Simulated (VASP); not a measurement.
The cell holds one SnSe2 (1T layered) monolayer, with vacuum along c. Ionisation potential and electron affinity count from the cell's own band edges, surface states included. HSE06 is taken at the same geometry.

Consider the following.

```
CELL_PARAMETERS angstrom
      3.86928     0.00000     0.00000
     -1.93464     3.35090     0.00000
      0.00000     0.00000    21.38832
ATOMIC_POSITIONS crystal
  Se 0.66667 0.33333 0.42536
  Se 0.33333 0.66667 0.57464
  Sn 0.00000 0.00000 0.50000
```

All values below come from PBE GGA, VASP's PBE PAW potentials (set 64) (plane waves; VASP). Numerical set-up: 400 eV cut-off, 12×12×1 Γ-centred mesh, Gaussian smearing of 0.050 eV, potentials Se Sn_d.

**Question.** Predict its energy to cut it from the bulk, per area, ionisation potential, electron affinity, ionisation potential (HSE06), electron affinity (HSE06), HSE06 gap on the mesh.

**Answer.** 
The energy to cut it from the bulk, per area comes out as roughly 0.7 meV/Å², close to zero because plain PBE lacks the dispersion forces that hold the layers together; the real binding is much stronger. The ionisation potential is 6.06 eV. The electron affinity comes out as 5.27 eV, the ionisation potential (HSE06) comes out as 6.63 eV and the electron affinity (HSE06) is 5.15 eV. The HSE06 gap on the mesh comes out as 1.47 eV.

The cell is a sheet with vacuum, built from SnSe2 (1T layered).
